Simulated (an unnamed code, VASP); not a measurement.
# Cross-check of Au (Au wire along [110], 19 atoms a period) between VASP and the unnamed code, part 2 of 2

Aim: how closely do two programs agree when they are given the same cell, functional and k mesh? Of the first pair: The structure shown is the start of the unnamed-code relaxation below; VASP solves that cell, so the two are compared at the walk's first step.

VASP 6.6.1 and the unnamed code.

So far: The starting structure; the unnamed code: relaxation, PBE.

### Step 3. VASP: single point, PBE, start cell, pair 1

Level of this step: PBE; plane waves and PAW (Au) (VASP).

The same cell, functional, mesh and smearing now go to VASP, with its own data sets.

Lines of VASP's logs that name or quote its potential files are left out.

Contents of INCAR:

```
SYSTEM = Au
PREC = Accurate
ENCUT = 400
EDIFF = 1E-06
NELM = 120
ISMEAR = -1
SIGMA = 0.05
LREAL = .FALSE.
ALGO = Normal
GGA = PE
NBANDS = 129
LASPH = .TRUE.
LORBIT = 11
LWAVE = .FALSE.
LCHARG = .FALSE.
ISIF = 2
GGA_COMPAT = .FALSE.
KPAR = 4
```

Contents of POSCAR:

```
Au
1.0
   15.1200000000      0.0000000000      0.0000000000
    0.0000000000     18.5660000000      0.0000000000
    0.0000000000      0.0000000000      2.9415640000
Au
19
Direct
    0.2248677249      0.6584382204      0.0000000000
    0.2248677249      0.5000000000      0.0000000000
    0.5000000000      0.6584382204      0.0000000000
    0.5000000000      0.5000000000      0.0000000000
    0.5000000000      0.8168764408      0.0000000000
    0.7751322751      0.6584382204      0.0000000000
    0.7751322751      0.5000000000      0.0000000000
    0.3624338624      0.2623426694      0.5000000000
    0.3624338624      0.4207808898      0.5000000000
    0.3624338624      0.5792191102      0.5000000000
    0.3624338624      0.7376573306      0.5000000000
    0.6375661376      0.2623426694      0.5000000000
    0.6375661376      0.4207808898      0.5000000000
    0.6375661376      0.5792191102      0.5000000000
    0.6375661376      0.7376573306      0.5000000000
    0.2248677249      0.3415617796      0.0000000000
    0.5000000000      0.3415617796      0.0000000000
    0.5000000000      0.1831235592      0.0000000000
    0.7751322751      0.3415617796      0.0000000000
```

Contents of KPOINTS:

```
Automatic mesh
0
Gamma
1 1 28
0 0 0
```

PAW data sets: Au (PBE family, release 64).

Run with:

```console
mpirun -np 4 vasp_std
```

Numbers of over 12 decimals in the logs are rounded to 6 here.

The program printed:

```text
[banner, memory and clock lines left out]
running    4 mpi-ranks, on    1 nodes
 distrk:  each k-point on    1 cores,    4 groups
 distr:  one band on    1 cores,    1 groups

 POSCAR found type information on POSCAR Au
 POSCAR found :  1 types and      19 ions
|                                                                             |
|               ----> ADVICE to this user running VASP <----                  |
|                                                                             |
|     You have a (more or less) 'large supercell' and for larger cells it     |
|     might be more efficient to use real-space projection operators.         |
|     Therefore, try LREAL= Auto in the INCAR file.                           |
|     Mind: For very accurate calculation, you might also keep the            |
|     reciprocal projection scheme (i.e. LREAL=.FALSE.).                      |
|                                                                             |

 LDA part: xc-table for (Slater+PW92), standard interpolation
 POSCAR, INCAR and KPOINTS ok, starting setup
 FFT: planning ... GRIDC
 FFT: planning ... GRID_SOFT
 FFT: planning ... GRID
 WAVECAR not read
 entering main loop
       N       E                     dE             d eps       ncg     rms          rms(c)
DAV:   1     0.121234907793E+04    0.12123E+04   -0.81426E+04  3942   0.113E+03
DAV:   2     0.134966567341E+02   -0.11989E+04   -0.11091E+04  4504   0.256E+02
DAV:   3    -0.570834536488E+02   -0.70580E+02   -0.67390E+02  4356   0.556E+01
DAV:   4    -0.588491520546E+02   -0.17657E+01   -0.17558E+01  4371   0.872E+00
DAV:   5    -0.589007035967E+02   -0.51552E-01   -0.51505E-01  4339   0.153E+00    0.271E+01
DAV:   6    -0.549661100734E+02    0.39346E+01   -0.11841E+01  4248   0.127E+01    0.196E+01
DAV:   7    -0.548180917589E+02    0.14802E+00   -0.15264E+00  4110   0.674E+00    0.785E+00
DAV:   8    -0.547832521782E+02    0.34840E-01   -0.49289E-01  4093   0.703E+00    0.277E+00
DAV:   9    -0.547289169513E+02    0.54335E-01   -0.10038E-01  4147   0.305E+00    0.361E-01
DAV:  10    -0.547287152298E+02    0.20172E-03   -0.20094E-02  4332   0.617E-01    0.139E-01
DAV:  11    -0.547290277244E+02   -0.31249E-03   -0.14753E-03  4274   0.124E-01    0.745E-02
DAV:  12    -0.547291962236E+02   -0.16850E-03   -0.13228E-04  4284   0.660E-02    0.383E-02
DAV:  13    -0.547293399120E+02   -0.14369E-03   -0.60036E-05  4145   0.335E-02    0.193E-02
DAV:  14    -0.547293788042E+02   -0.38892E-04   -0.13460E-05  4260   0.254E-02    0.580E-03
DAV:  15    -0.547294041577E+02   -0.25353E-04   -0.47127E-06  3700   0.905E-03    0.334E-03
DAV:  16    -0.547294580393E+02   -0.53882E-04   -0.77997E-06  3127   0.500E-03    0.201E-03
DAV:  17    -0.547294871445E+02   -0.29105E-04   -0.42680E-06  3073   0.288E-03    0.151E-03
DAV:  18    -0.547295010582E+02   -0.13914E-04   -0.19909E-06  2786   0.152E-03    0.853E-04
DAV:  19    -0.547295076275E+02   -0.65693E-05   -0.10642E-06  2691   0.121E-03    0.420E-04
DAV:  20    -0.547295099103E+02   -0.22828E-05   -0.24900E-07  2569   0.606E-04    0.285E-04
DAV:  21    -0.547295113896E+02   -0.14793E-05   -0.16619E-07  2510   0.451E-04    0.216E-04
DAV:  22    -0.547295120193E+02   -0.62976E-06   -0.57727E-08  2503   0.274E-04
   1 F= -.54729512E+02 E0= -.54701742E+02  d E =-.555406E-01
```

Parts of OUTCAR (step 3):

```text
ion  position               nearest neighbor table
   1  0.225  0.658  0.000-   2 2.94  10 2.94  11 2.94  10 2.94  11 2.94
   2  0.225  0.500  0.000-   1 2.94  16 2.94  10 2.94   9 2.94   9 2.94  10 2.94
   3  0.500  0.658  0.000-   4 2.94   5 2.94  10 2.94  11 2.94  14 2.94  15 2.94  10 2.94  11 2.94
                            14 2.94  15 2.94
   4  0.500  0.500  0.000-   3 2.94  17 2.94  10 2.94  13 2.94  14 2.94   9 2.94   9 2.94  10 2.94
                            13 2.94  14 2.94
   5  0.500  0.817  0.000-   3 2.94  11 2.94  15 2.94  11 2.94  15 2.94
   6  0.775  0.658  0.000-   7 2.94  14 2.94  15 2.94  14 2.94  15 2.94
   7  0.775  0.500  0.000-   6 2.94  19 2.94  14 2.94  13 2.94  13 2.94  14 2.94
   8  0.362  0.262  0.500-   9 2.94  16 2.94  16 2.94  18 2.94  17 2.94  17 2.94  18 2.94
   9  0.362  0.421  0.500-   8 2.94  10 2.94   2 2.94  16 2.94   2 2.94  16 2.94   4 2.94   4 2.94
                            17 2.94  17 2.94
  10  0.362  0.579  0.500-   9 2.94  11 2.94   1 2.94   2 2.94   1 2.94   2 2.94   3 2.94   4 2.94
                             3 2.94   4 2.94
  11  0.362  0.738  0.500-  10 2.94   1 2.94   1 2.94   3 2.94   5 2.94   3 2.94   5 2.94
  12  0.638  0.262  0.500-  13 2.94  19 2.94  19 2.94  17 2.94  17 2.94  18 2.94  18 2.94
  13  0.638  0.421  0.500-  12 2.94  14 2.94   7 2.94  19 2.94   7 2.94  19 2.94   4 2.94  17 2.94
                            17 2.94   4 2.94
  14  0.638  0.579  0.500-  13 2.94  15 2.94   6 2.94   7 2.94   6 2.94   7 2.94   3 2.94   4 2.94
                             3 2.94   4 2.94
  15  0.638  0.738  0.500-  14 2.94   6 2.94   6 2.94   5 2.94   3 2.94   5 2.94   3 2.94
  16  0.225  0.342  0.000-   2 2.94   8 2.94   9 2.94   8 2.94   9 2.94
  17  0.500  0.342  0.000-   4 2.94  18 2.94   9 2.94  12 2.94  13 2.94   8 2.94   8 2.94   9 2.94
                            12 2.94  13 2.94
  18  0.500  0.183  0.000-  17 2.94  12 2.94   8 2.94   8 2.94  12 2.94
  19  0.775  0.342  0.000-   7 2.94  12 2.94  13 2.94  12 2.94  13 2.94

  LATTYP: Found a simple orthorhombic cell.
 ALAT       =     2.9415640000
 B/A-ratio  =     5.1401227374
 C/A-ratio  =     6.3116083825

 Subroutine GETGRP returns: Found  8 space group operations
 (whereof  8 operations were pure point group operations)

The static configuration has the point symmetry D_2h.

 Found     15 irreducible k-points:

   k-points           NKPTS =     15   k-points in BZ     NKDIM =     15   number of bands    NBANDS=    129

   dimension x,y,z NGX =   100 NGY =  126 NGZ =   20
   dimension x,y,z NGXF=   200 NGYF=  252 NGZF=   40

   ENCUT  =  400.0 eV  29.40 Ry    5.42 a.u.  24.66 30.28  4.80*2*pi/ulx,y,z

   NELECT =     209.0000    total number of electrons

 k-points in reciprocal lattice and weights: Automatic mesh
   0.00000000  0.00000000  0.00000000       0.036
   0.00000000  0.00000000  0.03571429       0.071
   0.00000000  0.00000000  0.07142857       0.071
   0.00000000  0.00000000  0.10714286       0.071
   0.00000000  0.00000000  0.14285714       0.071
   0.00000000  0.00000000  0.17857143       0.071
   0.00000000  0.00000000  0.21428571       0.071
   0.00000000  0.00000000  0.25000000       0.071
   0.00000000  0.00000000  0.28571429       0.071
[...]
0.00000000  0.00000000  0.46428571       0.071
   0.00000000  0.00000000  0.50000000       0.036

 average (electrostatic) potential at core
       1 -72.2154       2 -72.3350       3 -72.7614       4 -72.8716       5 -72.2094
       6 -72.2154       7 -72.3350       8 -72.4443       9 -72.8031      10 -72.8031
      11 -72.4443      12 -72.4443      13 -72.8031      14 -72.8031      15 -72.4443
      16 -72.2154      17 -72.7614      18 -72.2094      19 -72.2154

 E-fermi :   0.5414

 k-point     1 :       0.0000    0.0000    0.0000
  band No.  band energies     occupation
    ...
    105      -0.8890      2.00000
    106      -0.6716      2.00000
    107      -0.5390      2.00000
    108       0.2681      1.99158
    109       0.4440      1.75054
    110       0.8231      0.00712
    111       0.8980      0.00160
    112       0.9618      0.00045
    113       1.4621      0.00000
    114       1.7392      0.00000
    ...

 k-point     2 :       0.0000    0.0000    0.0357
  band No.  band energies     occupation
    ...
    105      -0.8206      2.00000
    106      -0.6240      2.00000
    107      -0.4844      2.00000
    108       0.3083      1.98128
    109       0.4864      1.50035
    110       0.8588      0.00349
    111       0.9401      0.00069
    112       1.0100      0.00017
    113       1.5226      0.00000
    114       1.7961      0.00000
    ...

 k-point     3 :       0.0000    0.0000    0.0714
  band No.  band energies     occupation
    ...
    104      -0.9802      2.00000
    105      -0.6688      2.00000
    106      -0.5157      2.00000
    107      -0.3452      2.00000
    108       0.4218      1.83237
    109       0.6044      0.44214
    110       0.9549      0.00051
    111       1.0536      0.00007
    112       1.1462      0.00001
    113       1.6978      0.00000
    ...

  Total       -8.0425836     -8.8658980    -17.5727237      0.0000000      0.0000000      0.0000000
  in kB      -15.6047828    -17.2022350    -34.0958266      0.0000000      0.0000000      0.0000000
  external PRESSURE =     -22.3009481 kB  Pullay stress =       0.0000000 kB

  energy-cutoff  :      400.00
  volume of cell :      825.75
      direct lattice vectors                 reciprocal lattice vectors
    15.120000000  0.000000000  0.000000000     0.066137566  0.000000000  0.000000000
     0.000000000 18.566000000  0.000000000     0.000000000  0.053861898  0.000000000
     0.000000000  0.000000000  2.941564000     0.000000000  0.000000000  0.339955208

 POSITION                                       TOTAL-FORCE (eV/Angst)
 -----------------------------------------------------------------------------------
      3.40000     12.22456      0.00000         0.495273     -0.161405     -0.000000
      3.40000      9.28300      0.00000         0.113683      0.000000      0.000000
      7.56000     12.22456      0.00000         0.000000     -0.117453     -0.000000
      7.56000      9.28300      0.00000         0.000000      0.000000      0.000000
      7.56000     15.16613      0.00000         0.000000     -0.568941      0.000000
     11.72000     12.22456      0.00000        -0.495273     -0.161405      0.000000
     11.72000      9.28300      0.00000        -0.113683      0.000000     -0.000000
      5.48000      4.87065      1.47078        -0.037081     -0.052983      0.000000
      5.48000      7.81222      1.47078        -0.115445      0.017186      0.000000
      5.48000     10.75378      1.47078        -0.115445     -0.017186     -0.000000
      5.48000     13.69535      1.47078        -0.037081      0.052983      0.000000
      9.64000      4.87065      1.47078         0.037081     -0.052983      0.000000
      9.64000      7.81222      1.47078         0.115445      0.017186      0.000000
      9.64000     10.75378      1.47078         0.115445     -0.017186     -0.000000
      9.64000     13.69535      1.47078         0.037081      0.052983      0.000000
      3.40000      6.34144      0.00000         0.495273      0.161405     -0.000000
      7.56000      6.34144      0.00000         0.000000      0.117453      0.000000
      7.56000      3.39987      0.00000         0.000000      0.568941      0.000000
     11.72000      6.34144      0.00000        -0.495273      0.161405      0.000000
 -----------------------------------------------------------------------------------
    total drift:                               -0.000000      0.000000      0.000000

  FREE ENERGIE OF THE ION-ELECTRON SYSTEM (eV)
  ---------------------------------------------------
  free  energy   TOTEN  =       -54.7295120193 eV

  energy  without entropy=      -54.6739713725  energy(sigma->0) =      -54.70174170

 total charge
# of ion       s       p       d       tot
------------------------------------------
    1        0.553   0.179   8.797   9.529
    2        0.538   0.203   8.797   9.538
    3        0.512   0.297   8.780   9.589
    4        0.510   0.315   8.762   9.587
    5        0.550   0.181   8.794   9.525
    6        0.553   0.179   8.797   9.529
    7        0.538   0.203   8.797   9.538
    8        0.529   0.231   8.782   9.541
    9        0.507   0.300   8.775   9.582
   10        0.507   0.300   8.775   9.582
   11        0.529   0.231   8.782   9.541
   12        0.529   0.231   8.782   9.541
   13        0.507   0.300   8.775   9.582
   14        0.507   0.300   8.775   9.582
   15        0.529   0.231   8.782   9.541
   16        0.553   0.179   8.797   9.529
   17        0.512   0.297   8.780   9.589
   18        0.550   0.181   8.794   9.525
   19        0.553   0.179   8.797   9.529
--------------------------------------------------
tot         10.065   4.517 166.915 181.498

[... 3 further parts left out ...]
```

### Step 4. Differences

Known differences besides the potentials themselves: the data sets hold 361 valence electrons in the unnamed code (on its PAW soft_1 files) and 209 in VASP; the cutoff is 420 eV in the unnamed code and 400 eV in VASP. Total energies have different zeros and are not compared.

Forces on 10 of the 19 atoms, those with the largest forces and the largest differences (eV/Å; atoms numbered as in POSCAR):

| atom | unnamed code x, y, z | VASP x, y, z |
| --- | --- | --- |
| Au1 | 0.491, -0.160, 0.000 | 0.495, -0.161, 0.000 |
| Au2 | 0.107, 0.000, 0.000 | 0.114, 0.000, 0.000 |
| Au3 | 0.000, -0.118, 0.000 | 0.000, -0.117, 0.000 |
| Au5 | 0.000, -0.565, 0.000 | 0.000, -0.569, 0.000 |
| Au6 | -0.491, -0.160, 0.000 | -0.495, -0.161, 0.000 |
| Au7 | -0.107, 0.000, 0.000 | -0.114, 0.000, 0.000 |
| Au8 | -0.041, -0.058, 0.000 | -0.037, -0.053, 0.000 |
| Au16 | 0.491, 0.160, 0.000 | 0.495, 0.161, 0.000 |
| Au18 | 0.000, 0.565, 0.000 | 0.000, 0.569, 0.000 |
| Au19 | -0.491, 0.160, 0.000 | -0.495, 0.161, 0.000 |

The forces differ by 2.4 meV/Å r.m.s., which is 1.3 % of the r.m.s. force of 0.181 eV/Å (both taken over all components).

### Step 5. The unnamed code: relaxation, PBE

This run makes the geometry at which the two programs are then compared. The cell compared in this pair holds 788.29 Å³, against 825.75 Å³ for the pair before.

The structure compared here is the end of the unnamed-code relaxation.

This is the run of step 2 again, met here at its other cell.

### Step 6. VASP: single point, PBE, cell relaxed in part, pair 2

The same cell, functional, mesh and smearing now go to VASP, with its own data sets.

Edit INCAR of step 3 so:

```diff
@@ -2,3 +2,3 @@
 PREC = Accurate
-ENCUT = 400
+ENCUT = 500
 EDIFF = 1E-06
```

Contents of POSCAR:

```
Au
1.0
   15.1200000000      0.0000000000      0.0000000000
    0.0000000000     18.5660000000      0.0000000000
    0.0000000000      0.0000000000      2.8081171705
Au
19
Direct
    0.2269083406      0.6572449489      0.0000000000
    0.2156995942      0.5000000000      0.0000000000
    0.5000000000      0.6537635735      0.0000000000
    0.5000000000      0.5000000000      0.0000000000
    0.5000000000      0.8048184027      0.0000000000
    0.7730916594      0.6572449489      0.0000000000
    0.7843004058      0.5000000000      0.0000000000
    0.3537416073      0.2562707259      0.5000000000
    0.3591546373      0.4223057121      0.5000000000
    0.3591546373      0.5776942879      0.5000000000
    0.3537416073      0.7437292741      0.5000000000
    0.6462583927      0.2562707259      0.5000000000
    0.6408453627      0.4223057121      0.5000000000
    0.6408453627      0.5776942879      0.5000000000
    0.6462583927      0.7437292741      0.5000000000
    0.2269083406      0.3427550511      0.0000000000
    0.5000000000      0.3462364265      0.0000000000
    0.5000000000      0.1951815973      0.0000000000
    0.7730916594      0.3427550511      0.0000000000
```

KPOINTS is that of step 3.

Run with:

```console
mpirun -np 4 vasp_std
```

The program printed:

```text
[banner, memory and clock lines left out]
running    4 mpi-ranks, on    1 nodes
[...]
[... a notice as in an earlier step ...]

 LDA part: xc-table for (Slater+PW92), standard interpolation
 POSCAR, INCAR and KPOINTS ok, starting setup
[...]
entering main loop
       N       E                     dE             d eps       ncg     rms          rms(c)
DAV:   1     0.135349660346E+04    0.13535E+04   -0.92470E+04  3910   0.136E+03
DAV:   2     0.188261589495E+02   -0.13347E+04   -0.12363E+04  4349   0.285E+02
DAV:   3    -0.577800053400E+02   -0.76606E+02   -0.72717E+02  4436   0.598E+01
DAV:   4    -0.597807632795E+02   -0.20008E+01   -0.19859E+01  4339   0.927E+00
[...]
DAV:  20    -0.553443303029E+02   -0.29846E-05   -0.30421E-07  2489   0.737E-04    0.408E-04
DAV:  21    -0.553443326511E+02   -0.23482E-05   -0.33470E-07  2632   0.878E-04    0.429E-04
DAV:  22    -0.553443329576E+02   -0.30652E-06   -0.33805E-08  2400   0.378E-04
   1 F= -.55344333E+02 E0= -.55312557E+02  d E =-.635527E-01
```

Parts of OUTCAR (step 6):

```text
  Total       -0.3861784     -0.6313173     -0.5424773      0.0000000      0.0000000      0.0000000
  in kB       -0.7848980     -1.2831366     -1.1025715      0.0000000      0.0000000      0.0000000
  external PRESSURE =      -1.0568687 kB  Pullay stress =       0.0000000 kB

 POSITION                                       TOTAL-FORCE (eV/Angst)
 -----------------------------------------------------------------------------------
      3.43085     12.20241      0.00000         0.004486     -0.008521     -0.000000
      3.26138      9.28300      0.00000         0.007657     -0.000000      0.000000
      7.56000     12.13777      0.00000         0.000000      0.001903     -0.000000
      7.56000      9.28300      0.00000         0.000000      0.000000     -0.000000
      7.56000     14.94226      0.00000         0.000000     -0.012182     -0.000000
     11.68915     12.20241      0.00000        -0.004486     -0.008521      0.000000
     11.85862      9.28300      0.00000        -0.007657      0.000000      0.000000
      5.34857      4.75792      1.40406         0.011027      0.003010     -0.000000
      5.43042      7.84053      1.40406         0.001629      0.001277     -0.000000
      5.43042     10.72547      1.40406         0.001629     -0.001277     -0.000000
      5.34857     13.80808      1.40406         0.011027     -0.003010     -0.000000
      9.77143      4.75792      1.40406        -0.011027      0.003010      0.000000
      9.68958      7.84053      1.40406        -0.001629      0.001277     -0.000000
      9.68958     10.72547      1.40406        -0.001629     -0.001277     -0.000000
[...]
-----------------------------------------------------------------------------------
    total drift:                               -0.000000      0.000000      0.000000

  FREE ENERGIE OF THE ION-ELECTRON SYSTEM (eV)
  ---------------------------------------------------
  free  energy   TOTEN  =       -55.3443329576 eV

  energy  without entropy=      -55.2807802901  energy(sigma->0) =      -55.31255662

[... 1 part as in an earlier step ...]

[... 2 further parts left out ...]
[key lines of the parts left out:]
E-fermi :   0.8035
```

### Step 7. Differences

What differs besides the data sets and the points named for the pairs above, as far as they apply: the data sets hold 361 valence electrons in the unnamed code (on its PAW soft_1 files) and 209 in VASP; the cutoff is 420 eV in the unnamed code and 500 eV in VASP; the unnamed code's pressure holds a Pulay correction, VASP's none. Total energies have different zeros and are not compared.

The two programs side by side:

| quantity | unnamed code | VASP | difference |
| --- | --- | --- | --- |
| pressure (GPa) | -0.01 | -0.11 | +0.09 |

The largest component of a force difference here is 9 meV/Å.

### Step 8. Outcome

```json
{
  "r.m.s. force difference (single point, PBE, start cell, pair 1)": "2.4 meV/Å",
  "difference in pressure (single point, PBE, cell relaxed in part, pair 2)": "0.094 GPa"
}
```

In words: The r.m.s. force difference is 2.4 meV/Å (single point, PBE, start cell, pair 1), within the 12 meV/Å picked in this series as the mark of a large difference. The data sets hold unlike numbers of valence electrons (361 in the unnamed code and 209 in VASP), so part of the differences may come from the potentials. How closely two codes agree says nothing of how well the functional describes the real material.

[Lines on the potential files, build, host, timing and source positions are cut from VASP's logs without a mark.]

[Logs are printed without paths, hosts, clocks, repeated set-up lines and the standing remarks that a program may print on its own settings, such as how far it seeks lower states.]

[Hosts, paths, dates, database ids (printed as entryN), source tags and the programs' standing remarks are cut or masked in the printed files.]

[VASP runs that did not converge can be left out without a line of their own.]
